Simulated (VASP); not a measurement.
Input of a VASP 6.6.1 run:

File INCAR:

```
SYSTEM = PbCSeS4
  ALGO = Normal
  EDIFF = 1E-7
  ENCUT = 520
  GGA = PE
  ISIF = 2
  ISMEAR = -1
  ISPIN = 2
  LASPH = .TRUE.
  LCHARG = .FALSE.
  LORBIT = 11
  LREAL = .FALSE.
  LWAVE = .FALSE.
  MAGMOM = -0.02 0.48 0.66 0.69 0.19 1.34 -0.71
  NBANDS = 37
  NELECT = 49.0
  NELM = 150
  PREC = Accurate
  SIGMA = 0.1
```

Contents of KPOINTS:

```
Automatic mesh
0
Gamma
  4 2 3
  0.5 0 0
```

POSCAR

```
PbCSeS4
1.0
   -0.0021670000     -0.0021900000      4.5867850000
    6.0926920000     -6.2248970000      2.2934230000
    5.7092790000      5.8393190000     -2.2991680000
Pb S C Se
1 4 1 1
Direct
    0.9783060000      0.9817620000      0.0064220000
    0.4213760000      0.0173820000      0.2612930000
    0.5536080000      0.2680660000      0.9862150000
    0.1333410000      0.9725990000      0.7099790000
    0.8610140000      0.7276590000      0.0084580000
    0.7508510000      0.4955350000      0.4912260000
    0.1030650000      0.4538200000      0.2664700000
```

Potentials or basis: VASP PAW PBE potentials, release 64 (Pb_d, S, C, Se).

Launch:

```console
$ cat potpaw_PBE.64/Pb_d/POTCAR potpaw_PBE.64/S/POTCAR potpaw_PBE.64/C/POTCAR potpaw_PBE.64/Se/POTCAR > POTCAR
$ mpirun -np 1 vasp_std > vasp.out
```

(1) Predict the largest force.

(2) Predict the net moment.

## Answers

(1) 1.980 eV/Å.

(2) 3.02 μB per cell.

Caveat: the k mesh is coarse (spacing up to 0.37 Å⁻¹), so the values aren't converged; the cell carries a net charge on a neutralising background, which shifts energy and pressure.

The PBE single point behind this (7 atoms in its input) took 4.8 min of wall time on one MPI rank of Intel Xeon 6975P-C (Granite Rapids). The host was shared with other jobs.
